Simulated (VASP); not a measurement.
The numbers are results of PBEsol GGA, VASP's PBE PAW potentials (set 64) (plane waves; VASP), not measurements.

Input for VASP

### POSCAR
```
La(PPd)2
1
   -2.0782074920     2.0782074920     4.9367291078
    2.0782074920    -2.0782074920     4.9367291078
    2.0782074920     2.0782074920    -4.9367291078
La P Pd
1 2 2
Direct
  1.0000000000   1.0000000000   0.0000000000
  0.3858701086   0.3858701086   1.0000000000
  0.6141298914   0.6141298914   1.0000000000
  0.7500000000   0.2500000000   0.5000000000
  0.2500000000   0.7500000000   0.5000000000
```

**INCAR**
```
SYSTEM  =  La(PPd)2
PREC  =  Accurate; ENCUT  =  400; LREAL  =  F
LASPH  =  T
EDIFF  =  1E-7; NELM  =  100; ALGO  =  Normal
LMAXMIX  =  6
ISMEAR  =  -5
GGA  =  PS
ISIF  =  2
LWAVE  =  F; LCHARG  =  T; LORBIT  =  11
NEDOS  =  601
LEFG  =  T
```

**KPOINTS**
```
K-points
0
gamma
  12 12 12
```

POTCAR, in this order: La P Pd (PBE.64 set). Program: vasp_std.

Output

**OUTCAR**
```
 ion  position               nearest neighbor table
   1  0.000  0.000  0.000-   3 3.15   3 3.15   3 3.15   2 3.15   3 3.15   2 3.15   2 3.15   2 3.15
                             4 3.23   5 3.23   5 3.23   4 3.23   4 3.23   4 3.23   5 3.23   5 3.23
   2  0.386  0.386  0.000-   3 2.25   4 2.47   5 2.47   5 2.47   4 2.47   1 3.15   1 3.15   1 3.15
                             1 3.15
   3  0.614  0.614  0.000-   2 2.25   4 2.47   5 2.47   4 2.47   5 2.47   1 3.15   1 3.15   1 3.15
                             1 3.15
   4  0.750  0.250  0.500-   2 2.47   3 2.47   2 2.47   3 2.47   5 2.94   5 2.94   5 2.94   5 2.94
                             1 3.23   1 3.23   1 3.23   1 3.23
   5  0.250  0.750  0.500-   2 2.47   3 2.47   2 2.47   3 2.47   4 2.94   4 2.94   4 2.94   4 2.94
                             1 3.23   1 3.23   1 3.23   1 3.23
  LATTYP: Found a body centered tetragonal cell.
 ALAT       =     4.1564149840
 C/A-ratio  =     2.3754745986
 Subroutine PRICEL returns:
 Original cell was already a primitive cell.
 Subroutine GETGRP returns: Found 16 space group operations
The static configuration has the point symmetry D_4h.
The dynamic configuration has the point symmetry D_4h.
 Subroutine INISYM returns: Found 16 space group operations
 Subroutine IBZKPT returns following result:
 Found    163 irreducible k-points:

 Following reciprocal coordinates:
            Coordinates               Weight
  0.000000  0.000000  0.000000      1.000000
  0.083333  0.000000  0.000000      8.000000
  0.166667  0.000000 -0.000000      8.000000
  0.250000  0.000000 -0.000000      8.000000
  0.333333  0.000000 -0.000000      8.000000
  0.416667  0.000000  0.000000      8.000000
  0.500000  0.000000 -0.000000      4.000000
  0.083333  0.083333  0.000000      8.000000
  0.166667  0.083333 -0.000000     16.000000
  0.250000  0.083333  0.000000     16.000000
  0.333333  0.083333 -0.000000     16.000000
  0.416667  0.083333 -0.000000     16.000000
  0.500000  0.083333 -0.000000     16.000000
 -0.416667  0.083333  0.000000     16.000000
 -0.333333  0.083333  0.000000     16.000000
 -0.250000  0.083333  0.000000     16.000000
 -0.166667  0.083333  0.000000     16.000000
 -0.083333  0.083333  0.000000      4.000000
  0.166667  0.166667 -0.000000      8.000000
  0.250000  0.166667 -0.000000     16.000000
  0.333333  0.166667 -0.000000     16.000000
  0.416667  0.166667 -0.000000     16.000000
  0.500000  0.166667 -0.000000     16.000000
 -0.416667  0.166667  0.000000     16.000000
 -0.333333  0.166667  0.000000     16.000000
 -0.250000  0.166667  0.000000     16.000000
 -0.166667  0.166667  0.000000      4.000000
  0.250000  0.250000 -0.000000      8.000000
  0.333333  0.250000 -0.000000     16.000000
  0.416667  0.250000  0.000000     16.000000
  0.500000  0.250000 -0.000000     16.000000
 -0.416667  0.250000  0.000000     16.000000
 -0.333333  0.250000  0.000000     16.000000
 -0.250000  0.250000  0.000000      4.000000
  0.333333  0.333333 -0.000000      8.000000
  0.416667  0.333333 -0.000000     16.000000
  0.500000  0.333333 -0.000000     16.000000
 -0.416667  0.333333 -0.000000     16.000000
 -0.333333  0.333333  0.000000      4.000000
  0.416667  0.416667  0.000000      8.000000
   k-points           NKPTS =    163   k-points in BZ     NKDIM =    163   number of bands    NBANDS=     24
   number of dos      NEDOS =    601   number of ions     NIONS =      5
   total plane-waves  NPLWV =  64000
   dimension x,y,z NGX =    40 NGY =   40 NGZ =   40
   dimension x,y,z NGXF=    80 NGYF=   80 NGZF=   80
   ions per type =               1   2   2
   PREC   = accura    normal or accurate (medium, high low for compatibility)
   ISTART =      0    job   : 0-new  1-cont  2-samecut
   ICHARG =      2    charge: 1-file 2-atom 10-const
   ISPIN  =      1    spin polarized calculation?
...
```

File OSZICAR:
```
       N       E                     dE             d eps       ncg     rms          rms(c)
DAV:   1     0.286273714730E+03    0.28627E+03   -0.14290E+04  8016   0.186E+03
DAV:   2     0.248983047866E+02   -0.26138E+03   -0.25598E+03  8984   0.334E+02
DAV:   3    -0.279018296198E+02   -0.52800E+02   -0.52231E+02 12912   0.126E+02
DAV:   4    -0.352298427998E+02   -0.73280E+01   -0.70736E+01 14072   0.473E+01
DAV:   5    -0.356273591066E+02   -0.39752E+00   -0.38537E+00 11064   0.884E+00    0.161E+01
DAV:   6    -0.350065230216E+02    0.62084E+00   -0.30081E+01 12472   0.413E+01    0.105E+01
DAV:   7    -0.342344378919E+02    0.77209E+00   -0.51308E+00 12640   0.206E+01    0.564E+00
DAV:   8    -0.342536705118E+02   -0.19233E-01   -0.12600E+00 12664   0.762E+00    0.190E+00
DAV:   9    -0.341955213063E+02    0.58149E-01   -0.33811E-01 12824   0.491E+00    0.538E-01
DAV:  10    -0.341962266229E+02   -0.70532E-03   -0.23961E-02 12832   0.997E-01    0.224E-01
DAV:  11    -0.341966146271E+02   -0.38800E-03   -0.26047E-03 13960   0.406E-01    0.111E-01
DAV:  12    -0.341966386193E+02   -0.23992E-04   -0.33856E-04 13216   0.105E-01    0.822E-02
DAV:  13    -0.341966187863E+02    0.19833E-04   -0.34651E-04 12968   0.140E-01    0.297E-02
DAV:  14    -0.341966123585E+02    0.64279E-05   -0.80041E-05 13920   0.673E-02    0.928E-03
DAV:  15    -0.341966144361E+02   -0.20776E-05   -0.21872E-05 10888   0.287E-02    0.882E-03
DAV:  16    -0.341966146823E+02   -0.24626E-06   -0.26380E-06 14672   0.136E-02    0.405E-03
DAV:  17    -0.341966147188E+02   -0.36427E-07   -0.34568E-07 10504   0.396E-03
   1 F= -.34196615E+02 E0= -.34196615E+02  d E =0.000000E+00
```

**OUTCAR**
```
------------------------ aborting loop because EDIFF is reached ----------------------------------------
  FORCE on cell =-STRESS in cart. coord.  units (eV):
  Direction    XX          YY          ZZ          XY          YZ          ZX
  --------------------------------------------------------------------------------------
  Total       -0.0422590     -0.0422590      0.1111161      0.0000000     -0.0000000     -0.0000000
  in kB       -0.7938756     -0.7938756      2.0874239      0.0000000     -0.0000000     -0.0000000
  external PRESSURE =       0.1665576 kB  Pullay stress =       0.0000000 kB
  volume of cell :       85.29
      direct lattice vectors                 reciprocal lattice vectors
    -2.078207492  2.078207492  4.936729108     0.000000000  0.240591953  0.101281636
     2.078207492 -2.078207492  4.936729108     0.240591953  0.000000000  0.101281636
     2.078207492  2.078207492 -4.936729108     0.240591953  0.240591953  0.000000000
  FREE ENERGIE OF THE ION-ELECTRON SYSTEM (eV)
  ---------------------------------------------------
  free  energy   TOTEN  =       -34.1966147188 eV

  energy  without entropy=      -34.1966147188  energy(sigma->0) =      -34.19661472

 total charge

# of ion       s       p       d       f       tot
--------------------------------------------------
    1        2.027   5.636   0.761   0.173   8.597
    2        1.007   1.408   0.000   0.000   2.415
    3        1.007   1.408   0.000   0.000   2.415
    4        0.458   0.593   8.637   0.000   9.688
    5        0.458   0.593   8.637   0.000   9.688
--------------------------------------------------
tot          4.957   9.638  18.034   0.173  32.802
```
(Selected blocks of OUTCAR.)

For a metal the tetrahedron method with Blöchl corrections gives inexact stress and forces.

The structure comes from a computed database's LaPd2P2 entry (I4/mmm); how it stands against other phases isn't given here. It was relaxed first. The electron count is odd and the run is not spin-polarised, which forces a metal.
